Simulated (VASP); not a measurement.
A run of VASP 6.6.1 is set up as follows.

The input INCAR:

```
PREC = Accurate
ENCUT = 520
EDIFF = 1E-6
ISMEAR = -1
SIGMA = 0.05
LREAL = False
LASPH = True
NELM = 100
ALGO = Fast
ISIF = 2
LWAVE = False
LCHARG = False
GGA = PE
NBANDS = 66
```

Contents of KPOINTS:

```
Automatic mesh
0
Gamma
  2 2 1
```

File POSCAR:

```
Zr2S4N
1.0
    7.3600000000      0.0000000000      0.0000000000
   -3.6800000000      6.3739470000      0.0000000000
    0.0000000000      0.0000000000     13.9000000000
Zr S N
4 8 2
Direct
   -0.0067148563     -0.0247884082      0.1500215827
    0.0245328222      0.5099352097      0.1627410072
    0.5103811113      0.0201915705      0.1596187050
    0.5126286757      0.4989530035      0.1597410072
    0.3343774374      0.1760918313      0.2642158273
    0.1834069550      0.3581454317      0.0642230216
    0.3354722961      0.6791239400      0.2645683453
    0.1653333879      0.8178135149      0.0404028777
    0.8400541309      0.1816300010      0.2590215827
    0.6742400628      0.3514149082      0.0560359712
    0.8468898344      0.6743231470      0.2706043165
    0.6567165439      0.8316667835      0.0500143885
    0.5991964189      0.7490178378      0.5464820144
    0.7295672394      0.8247323048      0.4967697842
```

Potentials or basis: VASP PAW PBE potentials, release 64 (Zr_sv, S, N).

The run is started by

```console
$ cat potpaw_PBE.64/Zr_sv/POTCAR potpaw_PBE.64/S/POTCAR potpaw_PBE.64/N/POTCAR > POTCAR
$ mpirun -np 1 vasp_std > vasp.out
```

Q: Predict the band gap on the k mesh.

A: 1.17 eV, direct.

Q: Estimate the largest force.

A: 5.043 eV/Å.

Forces on the atoms (eV/Å):
```
Zr  -0.014  0.459  0.007
Zr  -0.570  0.191  0.072
Zr   0.259 -0.373 -0.033
Zr  -0.375  0.320  0.562
S    0.070 -0.432 -0.372
S    0.348 -1.043 -1.067
S    0.420  0.410  0.199
S   -0.437  0.791  1.058
S    0.097 -0.877  0.024
S    0.133 -0.472 -0.285
S   -0.366  0.589 -0.729
S    0.448  0.425  0.528
N   -3.169 -2.250  3.215
N    3.156  2.261 -3.178
```

Caveat: the k mesh is coarse (spacing up to 0.49 Å⁻¹), so the values aren't converged; the standard files for N, O and F lose accuracy on very short bonds. As with any semilocal functional, this PBE gap is likely too small.

Timing: the PBE single point behind this (14 atoms in its input) took 11 min on one MPI rank of Intel Xeon Platinum 8259CL (Skylake/Cascade Lake). The host was shared with other jobs, which can slow a run.
